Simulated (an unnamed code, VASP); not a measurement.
# AgAu (Au-Ag-Ag-Au stack, (111) layers) in two plane-wave programs

Aim: how closely do two programs agree when they are given the same cell, functional and k mesh? Of the first pair: The structure shown is the start of the unnamed-code relaxation below; VASP solves that cell, so the two are compared at the walk's first step.

Calculated with the unnamed code; plane waves, with VASP 6.6.1 beside it; PBEsol.

**1. Starting point**

The cell holds 4 atoms: 2 Au and 2 Ag. Cell: a = 2.892 Å, b = 2.892 Å, c = 37.968 Å, α = 90.0°, β = 90.0°, γ = 120.0°. It derives from AgAu. Vacuum lies along c. The height across the vacuum is the one that the program set for its solve, not the one typed.

**2. The unnamed code: relaxation, PBEsol**

The unnamed code runs on its PAW soft_1 files.

The two programs are compared at the cell with which this relaxation starts, whose forces are those of its first step.

input.yaml reads:

```yaml
crystal:
  lattice:
    - [2.89207, 0.0, 0.0]
    - [-1.44603, 2.5046, 0.0]
    - [0.0, 0.0, 18.08409]
  atoms:
    - { symbol: Au, position: [0.0, 0.0, 0.30413478] }
    - { symbol: Ag, position: [0.33333333, 0.66666667, 0.43471159] }
    - { symbol: Ag, position: [0.66666667, 0.33333333, 0.56528841] }
    - { symbol: Au, position: [0.0, 0.0, 0.69586522] }
  periodic: [true, true, false]
kpoints:
  mp_grid: { grid: [12, 12, 1] }
hamiltonian:
  xc: pbesol
  pseudopotentials: { kind: paw, paw: { folder: soft_1 }, xc_functional: pbe }
scf:
  occupations: { method: gaussian, width: 0.1 }
output:
  forces: true
  stress: true
  eigenvalues: true
relax:
  adjacent_minimum: "off"
  f_tol: 0.005
  max_steps: 80
  cell: { stress_2d_tol: 0.02 }
```

Run with:

```console
dft run input.yaml --threads 4 --pin off --max-ram 12288MiB --backend cpu --events-out ev --progress --plain --runs-dir out
```

Numbers of over 12 decimals in the logs are rounded to 6 here.

Output:

```text
Warning: crystal.periodic: the lattice vector that does not repeat stood 0.000° off the slab's normal, 18.084 Å along it as the deck builds it. The run solves the slab on a vector along the normal, 37.968 Å long, with every atom where it was (on the deck's vector they left 11.00 Å outside them, and the widest stretch free of ions among them is 2.36 Å). A fractional position that the run reports is one of the run's ce [...]
crystal.periodic: the lattice vector that does not repeat stood 0.000° off the slab's normal, 18.084 Å along it as the deck builds it. The run solves the slab on a vector along the normal, 37.968 Å long, with every atom where it was (on the deck's vector they left 11.00 Å outside them, and the widest stretch free of ions among them is 2.36 Å). A fractional position that the run reports is one of the run's cell, which [...]
Engine: dft, aarch64-unknown-linux-gnu
Pseudopotentials: kind: paw
Pseudopotential: Au, paw, valence charge 19, recommended cutoff 420 eV (normal), soft_1/Au.paw
Pseudopotential: Ag, paw, valence charge 19, recommended cutoff 420 eV (normal), soft_1/Ag.paw
Functional definition: PBEsol
  exchange = pbesol_x
  correlation = pbesol_c
Crystal: 4 atoms, lattice volume = 275.022 Å³
Basis set: ecut = 420 eV, 5371 PW (Γ), exchange–correlation on 40×40×512 points (8 copies of the dense FFT grid, shifted against one another)
Bands: 46, of which v1, the nominal top of the filled ones, is band 38 counted from 1 (37 counted from 0)
Symmetry: 12 space group operations
Space group: P-3m1 (ITA 164), of the structure as read, at distance tolerance 6.5e-5 Å
k-points: 19 of 144
Non-local potential: Au, projectors of the file, l = 0: 3, l = 1: 2, l = 2: 2, l = 3: 1
Non-local potential: Ag, projectors of the file, l = 0: 3, l = 1: 2, l = 2: 2, l = 3: 1
PAW form: soft (Blöchl's): semilocal exchange-correlation on the pseudo side does not see the compensation charge
PAW frozen core: Au, regenerated for the run's functional, and the local potential with it (the file was generated under x = pbe(κ = 0.804, μ = 0.219515), c = pbe(β = 0.066725))
PAW frozen core: Ag, regenerated for the run's functional, and the local potential with it (the file was generated under x = pbe(κ = 0.804, μ = 0.219515), c = pbe(β = 0.066725))
PAW one-centre angular grid: Au, 590 points (default); XC on 64 Gauss nodes
PAW one-centre angular grid: Ag, 590 points (default); XC on 64 Gauss nodes
Initial density: superposition of atomic densities (neutral atoms: chi_scale 0, normalization atom)
Initial wavefunctions: pseudopotential atomic-orbital guess
Functional: x = pbesol(κ = 0.804, μ = 0.123457), c = pbesol(β = 0.046)
[...]
SCF iter   3: F=—  HF=-41061.647434 eV  |F-HF|=—  |Δ(HF+E_count)|=   8.00e-8  Δρ=1.79e-6  dr2=2.66e-8  ethr=3.48e-10  ⟨swp⟩=3.2  Hψ=1848  notcnv=0
SCF iter   4: F=—  HF=-41061.647434 eV  |F-HF|=—  |Δ(HF+E_count)|=   4.29e-8  Δρ=1.66e-6  dr2=1.70e-8  ethr=3.51e-11  ⟨swp⟩=2.9  Hψ=1788  notcnv=0
SCF iter   5: F=—  HF=-41061.647434 eV  |F-HF|=—  |Δ(HF+E_count)|=   4.04e-9  Δρ=6.36e-7  dr2=8.75e-9  ethr=2.24e-11  ⟨swp⟩=2.8  Hψ=1503  notcnv=0
SCF iter   6: F=—  HF=-41061.647434 eV  |F-HF|=—  |Δ(HF+E_count)|=   4.30e-9  Δρ=4.51e-7  dr2=1.61e-9  ethr=1.15e-11  ⟨swp⟩=2.1  Hψ=1252  notcnv=0
iter 7 did not close the SCF: its close was put off until two iterations running show no level that it waits for move by more than its bar (scf_convergence_deferred on its scf_iter line)
SCF iter   7: F=-41061.647434 eV  HF=-41061.647434 eV  |F-HF|=1.27e-9  |Δ(HF+E_count)|=  7.57e-10  Δρ=1.16e-7  dr2=4.39e-11  ethr=1.12e-12  ⟨swp⟩=9.5  Hψ=4573  notcnv=0
iter 8 did not close the SCF: its close was put off until two iterations running show no level that it waits for move by more than its bar (scf_convergence_deferred on its scf_iter line)
SCF iter   8: F=-41061.647434 eV  HF=-41061.647434 eV  |F-HF|=1.46e-11  |Δ(HF+E_count)|=   1.16e-9  Δρ=3.21e-8  dr2=4.39e-12  ethr=1.00e-12  ⟨swp⟩=5.3  Hψ=3525  notcnv=0
iter 9 did not close the SCF: its close was put off until two iterations running show no level that it waits for move by more than its bar (scf_convergence_deferred on its scf_iter line)
SCF iter   9: F=-41061.647434 eV  HF=-41061.647434 eV  |F-HF|=3.64e-11  |Δ(HF+E_count)|=  5.09e-11  Δρ=1.05e-8  dr2=4.37e-13  ethr=1.00e-12  ⟨swp⟩=3.3  Hψ=2956  notcnv=0
[...]
SCF 7 converged in 10 iterations: F = -41061.647434 eV  dr2 = 2.91e-14
relax step   7: F+E_penalty+E_count = -41061.64743362 eV  Δ(F+E_penalty+E_count) = -5.383e-6 eV  max|allowed force component| = 2.646e-5 eV/Å  Δτ_max = 0.0002 Å  P = +0.001 N/m  Ω = 257.835 Å³  energy of the carried Pulay correction = +1.542e-3 eV  fix = [c, alpha, beta]  reactions: c +0.000 N/m  (10 SCF iters, dr2 threshold 8.49e-10 eV, accepted)
Initial wavefunctions: pseudopotential atomic-orbital guess (no wavefunctions were taken with the density)
[...]
SCF iter   1: F=—  HF=-41061.645474 eV  |F-HF|=—  |Δ(HF+E_count)|=         —  Δρ=7.69e-5  dr2=2.49e-6  ethr=6.42e-7  ⟨swp⟩=5.8  Hψ=10516  notcnv=0
SCF iter   2: F=—  HF=-41061.645673 eV  |F-HF|=—  |Δ(HF+E_count)|=   1.99e-4  Δρ=3.93e-5  dr2=3.01e-6  ethr=3.28e-9  ⟨swp⟩=4.1  Hψ=2545  notcnv=0
SCF iter   3: F=—  HF=-41061.645672 eV  |F-HF|=—  |Δ(HF+E_count)|=   8.33e-7  Δρ=1.48e-5  dr2=4.54e-7  ethr=3.28e-9  ⟨swp⟩=2.8  Hψ=1724  notcnv=0
SCF iter   4: F=—  HF=-41061.645672 eV  |F-HF|=—  |Δ(HF+E_count)|=   7.01e-8  Δρ=2.87e-6  dr2=4.58e-8  ethr=5.97e-10  ⟨swp⟩=3.9  Hψ=2166  notcnv=0
SCF iter   5: F=—  HF=-41061.645672 eV  |F-HF|=—  |Δ(HF+E_count)|=   2.05e-8  Δρ=9.36e-7  dr2=2.29e-8  ethr=6.02e-11  ⟨swp⟩=2.6  Hψ=1560  notcnv=0
SCF iter   6: F=—  HF=-41061.645672 eV  |F-HF|=—  |Δ(HF+E_count)|=   5.62e-9  Δρ=4.86e-7  dr2=7.45e-9  ethr=3.01e-11  ⟨swp⟩=2.0  Hψ=1321  notcnv=0
SCF iter   7: F=—  HF=-41061.645672 eV  |F-HF|=—  |Δ(HF+E_count)|=   1.84e-9  Δρ=4.84e-7  dr2=4.90e-10  ethr=9.80e-12  ⟨swp⟩=3.2  Hψ=1407  notcnv=0
SCF iter   8: F=—  HF=-41061.645672 eV  |F-HF|=—  |Δ(HF+E_count)|=   1.92e-9  Δρ=7.76e-8  dr2=3.84e-11  ethr=1.00e-12  ⟨swp⟩=3.0  Hψ=1547  notcnv=0
SCF iter   9: F=—  HF=-41061.645672 eV  |F-HF|=—  |Δ(HF+E_count)|=  8.51e-10  Δρ=2.38e-8  dr2=2.73e-12  ethr=1.00e-12  ⟨swp⟩=1.7  Hψ=1113  notcnv=0
SCF iter  10: F=-41061.645672 eV  HF=-41061.645672 eV  |F-HF|=2.91e-11  |Δ(HF+E_count)|=  1.24e-10  Δρ=2.36e-8  dr2=1.70e-12  ethr=1.00e-12  ⟨swp⟩=14.0  Hψ=6105  notcnv=0
SCF 8 converged in 10 iterations: F = -41061.645672 eV  dr2 = 1.70e-12
relax step   8: F+E_penalty+E_count = -41061.64567182 eV  Δ(F+E_penalty+E_count) = +1.762e-3 eV  max|allowed force component| = 2.705e-4 eV/Å  Δτ_max = 0.0000 Å  P = +0.016 N/m  Ω = 257.835 Å³  fix = [c, alpha, beta]  reactions: c +0.000 N/m  stress off target by 1.58e-2 N/m on what of the cell is left free  SCF on the basis re-selected at this cell (its energy is not comparable with the rows above)  (10 SCF iters)
basis re-selected at this cell: Δ(F+E_penalty+E_count) = +1.762e-3 eV, ΔP = +0.014 N/m vs the last step (what re-selecting the basis moved, of the pressure what is left beyond the Pulay correction that the steps carried, after the strain that the cell walked since its last selection, with what the two solves' SCF thresholds leave and, on support functions, any second-order correction that the steps lacked; it is no m [...]
SCF converged after 10 iterations
Free energy (F): -41061.645672 eV
Harris-Foulkes:  -41061.645672 eV  (|F-HF|=2.91e-11)
Internal energy: -41061.623883 eV  (E = F + TS)
E sigma→0 (E₀):  -41061.634777 eV
Entropy (-TS):   -0.021789 eV (-5.447 meV/atom)
Fermi energy:    -5.166321 eV
--- Per-component energies (eV) ---
  E_band       = -2719.223358
  E_kinetic    = 2091.158601
  E_local      = -497023.298714  (includes V_loc(G=0)·N_el)
  E_nonlocal   = 271.707007
  E_hartree    = 247330.196886
  E_xc         = -743.615540
  E_vxc        = -922.871327  (∫ρ·V_xc dr)
  E_paw        = -26956.338088  (= ΣΔE_a)
  E_vpaw       = -1796.316384  (= ΣTr[D̂ρ^β])
  E_aug_tail   = 0.003937  (compensation charges beyond the density's cutoff)
  E_ewald      = 233967.297495
  E_core_change = 1.264534  (= ΣΔE_core)
  E_smearing   = -0.021789  (= −TS)
  E_closure    = -0.000000  (closes the sum)
  Σ components = -41061.645672   (vs F -41061.645672, Δ=0.00e0)
--- Forces (eV/Å), atoms counted from 1 ---
  atom   1  Au     0.00000000     0.00000000    -0.00022655
  atom   2  Ag     0.00000000    -0.00000000    -0.00027050
  atom   3  Ag     0.00000000     0.00000000     0.00027050
  atom   4  Au    -0.00000000    -0.00000000     0.00022655
  max |Σ_I F_I| component: 0.00e0 eV/Å
--- 2D stress c σ (N/m, compression-positive) ---
        0.015845       0.000000       0.000000
       -0.000000       0.015845       0.000000
        0.000000       0.000000       0.000000
  P = ½ c Tr σ = 0.0158 N/m
--- Band table (eV; the first three rows and the last of 19) ---
  k-point 0: bands = [... 34 lower, -8.5739, -7.5885, -7.5885, -7.5350, -7.5350, -6.5560, -5.3842, -0.7081 (-0.7094°), ... 4 higher]
  k-point 1: bands = [... 34 lower, -8.2184, -7.9605, -7.9134, -7.6145, -7.5554, -6.0793, -4.7953, -0.5811 (-0.5821°), ... 4 higher]
  k-point 2: bands = [... 34 lower, -8.5417, -8.4359, -7.6844, -7.6175, -7.6089, -5.2892, -3.5796, -0.1880 (-0.1886°), ... 4 higher]
  k-point 18: bands = [... 34 lower, -7.9186, -7.7496, -2.1263, -1.4921, -1.0840, -1.0840, 0.0810, 0.0810, ... 4 higher]
  ° read free of the cell's end (the report's vacuum.weakly_bound_levels)
--- Relaxed structure (7 steps of the walk, 7 accepted, 1 SCFs on fresh bases) ---
  F+E_penalty+E_count = -41061.64567182 eV   max|allowed force component| = 2.705e-4 eV/Å   (the final SCF, on the basis selected at the relaxed cell)
  cell:  # Å, volume = 257.8347 Å³
    - [2.800242, -2.7950952423627076e-6, 0]
    - [-1.400118, 2.425082, 0]
    - [0, 0, 37.968177]
  atoms:
    - { symbol: Au, position: [-5.200661747411868e-19, 5.200697712496049e-19, 0.143004] }
    - { symbol: Ag, position: [0.333333, 0.666667, 0.207101] }
    - { symbol: Ag, position: [0.666667, 0.333333, 0.269194] }
    - { symbol: Au, position: [5.200661747411883e-19, -5.200697712496034e-19, 0.333292] }
```

Wall time 38 s (4 threads of Arm Neoverse V2, shared host); peak memory 0.73 GiB.

In the SCF lines HF is the Harris–Foulkes energy and dr2 the Hartree energy of the density residual, in eV; the loop may stop once dr2 is under the threshold and the program's other checks hold. Hψ counts applications of the Hamiltonian.

**3. VASP: single point, PBEsol, start cell, pair 1**

The same cell, functional, mesh and smearing now go to VASP, with its own data sets.

Lines of VASP's logs that name or quote its potential files are left out.

INCAR reads:

```
SYSTEM = AgAu
PREC = Accurate
ENCUT = 400
EDIFF = 1E-06
NELM = 120
ISMEAR = 0
SIGMA = 0.1
LREAL = .FALSE.
ALGO = Normal
GGA = PS
NBANDS = 28
LASPH = .TRUE.
LORBIT = 11
LWAVE = .FALSE.
LCHARG = .FALSE.
ISIF = 2
LDIPOL = .TRUE.
IDIPOL = 3
DIPOL = 0.5 0.5 0.238
LVHAR = .TRUE.
GGA_COMPAT = .FALSE.
NELMDL = -8
KPAR = 2
```

POSCAR reads:

```
AgAu
1.0
    2.8920660000     -0.0000030000      0.0000000000
   -1.4460310000      2.5046040000      0.0000000000
    0.0000000000      0.0000000000     37.9681770000
Au Ag
2 2
Direct
    0.0000000000      0.0000000000      0.1448581795
    0.0000000000      0.0000000000      0.3314377986
    0.3333335638      0.6666666667      0.2070513946
    0.6666667819      0.3333333333      0.2692445834
```

KPOINTS reads:

```
Automatic mesh
0
Gamma
12 12 1
0 0 0
```

Potentials, in the order of the species: Au and Ag (PBE family, release 64).

Run with:

```console
mpirun -np 2 vasp_std
```

Output:

```text
[banner, memory and clock lines left out]
running    2 mpi-ranks, on    1 nodes
 distrk:  each k-point on    1 cores,    2 groups
 distr:  one band on    1 cores,    1 groups

 POSCAR found type information on POSCAR AuAg
 POSCAR found :  2 types and       4 ions
|                                                                             |
|               ----> ADVICE to this user running VASP <----                  |
|                                                                             |
|     You enforced a specific xc type in the INCAR file but a different       |
|     [... a line on the potential file left out ...]
|     I HOPE YOU KNOW WHAT YOU ARE DOING!                                     |
|                                                                             |

 LDA part: xc-table for (Slater+PW92), standard interpolation
 POSCAR, INCAR and KPOINTS ok, starting setup
 FFT: planning ... GRIDC
 FFT: planning ... GRID_SOFT
 FFT: planning ... GRID
 WAVECAR not read
 entering main loop
       N       E                     dE             d eps       ncg     rms          rms(c)
DAV:   1     0.266746534974E+03    0.26675E+03   -0.15923E+04  1088   0.103E+03
DAV:   2    -0.273741591315E+01   -0.26948E+03   -0.25984E+03  1400   0.238E+02
DAV:   3    -0.148456636469E+02   -0.12108E+02   -0.11877E+02  1216   0.524E+01
DAV:   4    -0.150319438265E+02   -0.18628E+00   -0.18574E+00  1288   0.663E+00
DAV:   5    -0.150355789893E+02   -0.36352E-02   -0.36349E-02  1252   0.914E-01
DAV:   6    -0.150357001384E+02   -0.12115E-03   -0.12114E-03  1368   0.160E-01
DAV:   7    -0.150357042063E+02   -0.40679E-05   -0.40680E-05  1184   0.259E-02
DAV:   8    -0.150357043696E+02   -0.16329E-06   -0.16333E-06   920   0.511E-03    0.122E+01
DAV:   9    -0.137825351888E+02    0.12532E+01   -0.45131E+00  1160   0.150E+01    0.785E+00
DAV:  10    -0.137409178885E+02    0.41617E-01   -0.17747E-01  1200   0.503E+00    0.394E+00
DAV:  11    -0.137331791575E+02    0.77387E-02   -0.79029E-02  1128   0.378E+00    0.517E-01
DAV:  12    -0.137292587878E+02    0.39204E-02   -0.20197E-02  1264   0.197E+00    0.103E-01
DAV:  13    -0.137293022361E+02   -0.43448E-04   -0.14640E-03  1208   0.230E-01    0.390E-02
DAV:  14    -0.137293159657E+02   -0.13730E-04   -0.91087E-05  1256   0.978E-02    0.261E-02
DAV:  15    -0.137293259911E+02   -0.10025E-04   -0.32618E-05  1160   0.725E-02    0.737E-03
DAV:  16    -0.137293288384E+02   -0.28473E-05   -0.23063E-06   936   0.141E-02    0.285E-03
DAV:  17    -0.137293323109E+02   -0.34726E-05   -0.12581E-06   796   0.110E-02    0.129E-03
DAV:  18    -0.137293336593E+02   -0.13483E-05   -0.16896E-07   660   0.450E-03    0.580E-04
DAV:  19    -0.137293364590E+02   -0.27998E-05   -0.29679E-07   760   0.220E-03    0.387E-04
DAV:  20    -0.137293369594E+02   -0.50033E-06   -0.44673E-08   656   0.919E-04
   1 F= -.13729337E+02 E0= -.13723068E+02  d E =-.125386E-01
```

Parts of OUTCAR (step 3):

```text
ion  position               nearest neighbor table
   1  0.000  0.000  0.145-   3 2.89   3 2.89   3 2.89
   2  0.000  0.000  0.331-   4 2.89   4 2.89   4 2.89
   3  0.333  0.667  0.207-   4 2.89   4 2.89   4 2.89   1 2.89   1 2.89   1 2.89
   4  0.667  0.333  0.269-   3 2.89   3 2.89   3 2.89   2 2.89   2 2.89   2 2.89

  LATTYP: Found a hexagonal cell.
 ALAT       =     2.8920660000
 C/A-ratio  =    13.1283922981

 Subroutine GETGRP returns: Found 12 space group operations
 (whereof  6 operations were pure point group operations)

The static configuration has the point symmetry C_3v.
 The point group associated with its full space group is D_3d.

 Found     19 irreducible k-points:

   k-points           NKPTS =     19   k-points in BZ     NKDIM =     19   number of bands    NBANDS=     28

   dimension x,y,z NGX =    20 NGY =   20 NGZ =  250
   dimension x,y,z NGXF=    40 NGYF=   40 NGZF=  500

   ENCUT  =  400.0 eV  29.40 Ry    5.42 a.u.   4.72  4.72 61.92*2*pi/ulx,y,z

   NELECT =      44.0000    total number of electrons

 k-points in reciprocal lattice and weights: Automatic mesh
   0.00000000  0.00000000  0.00000000       0.007
   0.08333333  0.00000000  0.00000000       0.042
   0.16666667  0.00000000  0.00000000       0.042
   0.25000000  0.00000000  0.00000000       0.042
   0.33333333  0.00000000  0.00000000       0.042
   0.41666667  0.00000000  0.00000000       0.042
   0.50000000  0.00000000  0.00000000       0.021
   0.08333333  0.08333333  0.00000000       0.042
   0.16666667  0.08333333  0.00000000       0.083
[...]
0.33333333  0.25000000  0.00000000       0.083
   0.33333333  0.33333333  0.00000000       0.014

 dipolmoment           0.000000      0.000000     -0.000001 electrons x Angstroem

 average (electrostatic) potential at core
       1 -74.6978       2 -74.6978       3 -80.5587       4 -80.5587

 E-fermi :  -1.6196

 k-point     1 :       0.0000    0.0000    0.0000
  band No.  band energies     occupation
    ...
     20      -4.0774      2.00000
     21      -4.0774      2.00000
     22      -3.9881      2.00000
     23      -3.9881      2.00000
     24      -2.7317      2.00000
     25      -1.4481      0.01531
     26       2.9390      0.00000
     27       3.2656      0.00000
     28       3.4452      0.00000

 k-point     2 :       0.0833    0.0000    0.0000
  band No.  band energies     occupation
    ...
     20      -4.3488      2.00000
     21      -4.2584      2.00000
     22      -4.0941      2.00000
     23      -3.9980      2.00000
     24      -2.3265      2.00000
     25      -0.9439      0.00000
     26       3.0669      0.00000
     27       3.4331      0.00000
     28       3.6122      0.00000

 k-point     3 :       0.1667    0.0000    0.0000
  band No.  band energies     occupation
    ...
     19      -4.8404      2.00000
     20      -4.7023      2.00000
     21      -4.1390      2.00000
     22      -4.0239      2.00000
     23      -3.8968      2.00000
     24      -1.5608      0.40553
     25       0.1676      0.00000
     26       3.4528      0.00000
     27       3.9354      0.00000
     28       4.1128      0.00000

  Total       -3.4916621     -3.4916618     -1.5299731      0.0000008     -0.0000000      0.0000000
  in kB      -20.3411751    -20.3411730     -8.9130763      0.0000049     -0.0000000      0.0000000
  external PRESSURE =     -16.5318081 kB  Pullay stress =       0.0000000 kB

  energy-cutoff  :      400.00
  volume of cell :      275.02
      direct lattice vectors                 reciprocal lattice vectors
     2.892066000 -0.000003000  0.000000000     0.345773782  0.199632200  0.000000000
    -1.446031000  2.504604000  0.000000000     0.000000414  0.399264953  0.000000000
     0.000000000  0.000000000 37.968177000     0.000000000  0.000000000  0.026337846

 POSITION                                       TOTAL-FORCE (eV/Angst)
 -----------------------------------------------------------------------------------
      0.00000      0.00000      5.50000        -0.000000      0.000000      0.147163
      0.00000      0.00000     12.58409        -0.000000      0.000000     -0.147163
      0.00000      1.66974      7.86136        -0.000000     -0.000000      0.157774
      1.44603      0.83487     10.22273         0.000000      0.000000     -0.157774
 -----------------------------------------------------------------------------------
    total drift:                               -0.000264     -0.000000     -0.000140

  FREE ENERGIE OF THE ION-ELECTRON SYSTEM (eV)
  ---------------------------------------------------
  free  energy   TOTEN  =       -13.7293369594 eV

  energy  without entropy=      -13.7167983519  energy(sigma->0) =      -13.72306766

 vacuum level on the upper side and lower side of the slab         3.415         3.415

 total charge
# of ion       s       p       d       tot
------------------------------------------
    1        0.567   0.262   8.743   9.572
    2        0.567   0.262   8.743   9.572
    3        0.401   0.295   9.164   9.860
    4        0.401   0.295   9.164   9.860
--------------------------------------------------
tot          1.935   1.114  35.815  38.864

[... 3 further parts left out ...]
```

The run ends at a pressure of -1.65 GPa, with forces up to 0.16 eV/Å.

[end of part 1 of 2]

[Lines on the potential files, build, host, timing and source positions are cut from VASP's logs without a mark.]

[Logs are printed without paths, hosts, clocks, repeated set-up lines and the standing remarks that a program may print on its own settings, such as how far it seeks lower states.]

[Hosts, paths, dates, database ids (printed as entryN), source tags and the programs' standing remarks are cut or masked in the printed files.]

[VASP runs that did not converge can be left out without a line of their own.]
